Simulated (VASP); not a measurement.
VASP runs on LaSb share one base input (PBE GGA, plane waves, VASP's PBE PAW potentials (set 64)) and change the settings named in each case.

INCAR:
```
ALGO = Normal
EDIFF = 1E-6
ENCUT = 300
GGA = PE
ISIF = 2
ISMEAR = 0
LASPH = .TRUE.
LCHARG = .FALSE.
LMAXMIX = 6
LREAL = .FALSE.
LWAVE = .FALSE.
NELM = 100
PREC = Accurate
SIGMA = 0.136
SYSTEM = LaSb
```

POSCAR:
```
LaSb
1.0
  4.4125670000   0.0000000000   0.0000000000
  2.2062840000   5.7574770000   0.0000000000
  0.0000000000   0.0000000000  15.2402000000
La Sb
2 2
Direct
  0.6551940000   0.6896120000   0.4843700000
  0.3754610000   0.2490780000   0.6719200000
  0.2216380000   0.5567240000   0.3280800000
  0.9419050000   0.1161900000   0.5156300000
```

**KPOINTS**
```
K-points
0
Gamma
  3 3 1
0 0 0
```

POTCAR, in this order: La Sb (PBE.64 set). Program: vasp_std.

| change | E(σ→0) (eV/atom) | largest force (eV/Å) | −TS (eV) |
|---|---|---|---|
| base run | -4.2437 | 1.437 | -0.0665 |
| GGA = PS | -4.5069 | [?] | [?] |
| GGA_COMPAT = .FALSE., LNONCOLLINEAR = .TRUE., LSORBIT = .TRUE., MAGMOM = 0.0 0.0 0.0 0.0 0.0 0.0 0.0 0.0 0.0 0.0 0.0 0.0, program vasp_ncl | -4.4395 | 1.417 | -0.0674 |
| KPOINTS 5×5×1 Γ-centred mesh | -4.2367 | 1.406 | -0.0742 |

Problem. Complete the blanks.

Solution. 
- GGA = PS, largest force (eV/Å): 1.661
- GGA = PS, −TS (eV): -0.0666

Energies of different potentials or functionals have different zeros.  The cell holds a wide vacuum, so values per volume refer to the whole cell. Unless said otherwise, spin-orbit coupling is left out, though it shifts the bands of the heavy elements here.

Left out are runs that ran out of time, are held back, or changed the cell or the kind of run, fixed moments of cells without a moment, rows past the twelfth, gaps on odd meshes, pressures of charged cells and columns that move by less than the noise.

The cell is a sheet or thin cut with vacuum, built from a generated structure.
